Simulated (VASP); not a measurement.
SiO₂ (space group P4_2/mnm): the band gap from VASP (plane waves, PAW) at several levels of theory. Gaps are without spin-orbit coupling. Each level names its cell: its own relaxed one, PBE's, or the starting one. A gap is the smallest over the k-mesh and a band path; hybrids may have named points in place of the path, and GW has the mesh alone.

| level | band gap (eV) |
|---|---|
| PBEsol (own cell) | 5.31 |
| r2SCAN (own cell) | 6.49 |
| HSE06 (starting cell) | 7.11 |

The cell of the PBEsol (own cell) run:

```yaml
crystal:
  lattice:
    - [4.19545, 0.00000, 0.00000]
    - [0.00000, 4.19545, 0.00000]
    - [0.00000, 0.00000, 2.68309]
  atoms:
    - { symbol: Si, position: [0.50000, 0.50000, 0.50000] }
    - { symbol: Si, position: [0.00000, 0.00000, 0.00000] }
    - { symbol: O, position: [0.69408, 0.69408, 0.00000] }
    - { symbol: O, position: [0.30592, 0.30592, 0.00000] }
    - { symbol: O, position: [0.80592, 0.19408, 0.50000] }
    - { symbol: O, position: [0.19408, 0.80592, 0.50000] }
```

Only levels that ran to the end are used. Left out are those held back, those with too coarse a band path, GW runs whose mesh misses a band edge, hybrids' fits of cells that aren't cubic and levels without matching references; a question may draw on a part of the rest.

The structure comes from a computed database's SiO2 entry (P4_2/mnm); how it stands against other phases isn't given here.
